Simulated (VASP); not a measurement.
Method: AM05 GGA, VASP's PBE PAW potentials (set 64) (plane waves; VASP).

A VASP calculation is set up with these files.

### POSCAR
```
TiB2
1
    1.5087021305    -2.6131487697     0.0000000000
    1.5087021305     2.6131487697     0.0000000000
   -0.0000000000    -0.0000000000     3.1769200648
Ti B
1 2
Direct
  0.0000000000   0.0000000000   1.0000000000
  0.3333330000   0.6666670000   0.5000000000
  0.6666670000   0.3333330000   0.5000000000
```

INCAR:
```
SYSTEM  =  TiB2
PREC  =  Accurate; ENCUT  =  520; LREAL  =  .False.
LASPH  =  .True.; ICHARG  =  11
EDIFF  =  1E-7; NELM  =  100; ALGO  =  Normal
LMAXMIX  =  4
ISMEAR  =  0; SIGMA  =  0.05
GGA  =  AM
LWAVE  =  .False.; LCHARG  =  .False.; LORBIT  =  11
```

**KPOINTS**
```
k-points along high-symmetry lines
10
Line-mode
Reciprocal
  0.000000   0.000000   0.000000 ! GAMMA
 -0.000000   0.500000   0.000000 ! M

 -0.000000   0.500000   0.000000 ! M
 -0.333333   0.666667   0.000000 ! K

 -0.333333   0.666667   0.000000 ! K
  0.000000   0.000000   0.000000 ! GAMMA

  0.000000   0.000000   0.000000 ! GAMMA
  0.000000   0.000000   0.500000 ! A

  0.000000   0.000000   0.500000 ! A
 -0.000000   0.500000   0.500000 ! L

 -0.000000   0.500000   0.500000 ! L
 -0.333333   0.666667   0.500000 ! H

 -0.333333   0.666667   0.500000 ! H
  0.000000   0.000000   0.500000 ! A

 -0.000000   0.500000   0.500000 ! L
 -0.000000   0.500000   0.000000 ! M

 -0.333333   0.666667   0.500000 ! H
 -0.333333   0.666667   0.000000 ! K
```

POTCAR, in this order: Ti_sv B (PBE.64 set). Program: vasp_std. Read from the step before: CHGCAR.

Output

File OSZICAR:
```
       N       E                     dE             d eps       ncg     rms          rms(c)
DAV:   1     0.125695275076E+03    0.12570E+03   -0.96326E+03  2340   0.162E+03
DAV:   2    -0.151840727031E+02   -0.14088E+03   -0.13683E+03  2420   0.388E+02
DAV:   3    -0.242923611083E+02   -0.91083E+01   -0.88112E+01  3537   0.905E+01
DAV:   4    -0.245096359907E+02   -0.21727E+00   -0.21652E+00  2676   0.130E+01
DAV:   5    -0.245165549879E+02   -0.69190E-02   -0.69184E-02  3383   0.201E+00
DAV:   6    -0.245166699163E+02   -0.11493E-03   -0.11493E-03  2744   0.211E-01
DAV:   7    -0.245166735136E+02   -0.35972E-05   -0.35962E-05  3424   0.297E-02
DAV:   8    -0.245166735493E+02   -0.35777E-07   -0.36285E-07  2208   0.275E-03
   1 F= -.24516674E+02 E0= -.24516246E+02  d E =-.855578E-03
```

OUTCAR:
```
 val. band max:       10.0775673491   @ k =   0.0000   0.0000   0.3889

 cond. band min:      10.2214821941   @ k =  -0.1481   0.5741   0.0000



 k-point     1 :       0.0000    0.0000    0.0000
  band No.  band energies     occupation
      1     -46.3271      2.00000
      2     -22.8546      2.00000
      3     -22.5320      2.00000
      4     -22.5320      2.00000
      5      -3.3976      2.00000
      6       7.4585      2.00000
      7       7.4585      2.00000
      8       7.9797      2.00000
      9       8.0037      2.00000
     10      12.1562      0.00000
     11      12.1562      0.00000
     12      14.0683      0.00000
     13      14.0683      0.00000

 k-point     2 :       0.0000    0.0556    0.0000
  band No.  band energies     occupation
      1     -46.3254      2.00000
      2     -22.8524      2.00000
      3     -22.5457      2.00000
      4     -22.5351      2.00000
      5      -3.3371      2.00000
      6       7.2861      2.00000
      7       7.4506      2.00000
      8       7.9470      2.00000
      9       8.0087      2.00000
     10      12.1378      0.00000
     11      12.2692      0.00000
     12      13.7677      0.00000
     13      13.8067      0.00000

 k-point     3 :       0.0000    0.1111    0.0000
  band No.  band energies     occupation
      1     -46.3202      2.00000
      2     -22.8459      2.00000
      3     -22.5849      2.00000
      4     -22.5440      2.00000
      5      -3.1573      2.00000
      6       6.8044      2.00000
      7       7.4234      2.00000
      8       7.7996      2.00000
      9       8.0907      2.00000
     10      12.0853      0.00000
     11      12.5763      0.00000
     12      13.2091      0.00000
     13      13.3671      0.00000

 k-point     4 :       0.0000    0.1667    0.0000
  band No.  band energies     occupation
      1     -46.3122      2.00000
      2     -22.8359      2.00000
      3     -22.6445      2.00000
      4     -22.5575      2.00000
...
```

The density is held fixed in this step, so its total energy and stress have no physical meaning.

The compound is TiB2 in the AlB2 type structure. It was relaxed first. It is a metal: the "val. band max" and "cond. band min" lines only give the filled and empty states nearest the Fermi level among the sampled k-points, and their difference is not a band gap.
